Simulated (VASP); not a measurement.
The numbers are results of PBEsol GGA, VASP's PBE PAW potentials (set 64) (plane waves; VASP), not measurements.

The input files of a VASP run:

KPOINTS:
```
kpoints
0
G
  9 9 9
```

INCAR:
```
ALGO = Normal
CSHIFT = 0.1
EDIFF = 1E-7
ENCUT = 400
GGA = PS
ISMEAR = 0
LASPH = .True.
LCHARG = .False.
LMAXMIX = 4
LOPTICS = .True.
LREAL = .False.
LWAVE = .False.
NBANDS = 42
NEDOS = 1001
NELM = 100
PREC = Accurate
SIGMA = 0.01
SYSTEM = TlCl
```

POSCAR:
```
TlCl
1
    3.7676659106     0.0000000000     0.0000000000
    0.0000000000     3.7676659106     0.0000000000
    0.0000000000     0.0000000000     3.7676659106
Tl Cl
1 1
Direct
  0.0000000000   0.0000000000   0.0000000000
  0.5000000000   0.5000000000   0.5000000000
```

POTCAR, in this order: Tl_d Cl (PBE.64 set). Program: vasp_std.

The dielectric response may not be converged in the k-mesh; for small gaps it tends to come out too large.

**Question.** Predict the energy per atom (σ→0).

**Answer.** 
The energy per atom (σ→0) comes out as -312.1 kJ/mol of atoms.

File OSZICAR:
```
...
DAV:   8    -0.647033243654E+01    0.26810E-02   -0.77763E-03  3456   0.289E-01    0.237E-01
DAV:   9    -0.647015002066E+01    0.18242E-03   -0.37260E-04  3494   0.530E-02    0.114E-01
DAV:  10    -0.647021278655E+01   -0.62766E-04   -0.10111E-04  3466   0.299E-02    0.318E-02
DAV:  11    -0.647021185202E+01    0.93453E-06   -0.23516E-06  3550   0.497E-03    0.235E-02
DAV:  12    -0.647021043416E+01    0.14179E-05   -0.10113E-06  3428   0.306E-03    0.557E-03
DAV:  13    -0.647021034417E+01    0.89989E-07   -0.89349E-08  3478   0.859E-04
   1 F= -.64702103E+01 E0= -.64702103E+01  d E =-.907498E-38
 imaginary and real dielectric function
```

The compound is TlCl in the CsCl type structure. It was relaxed first, which changed the volume by -6 %.
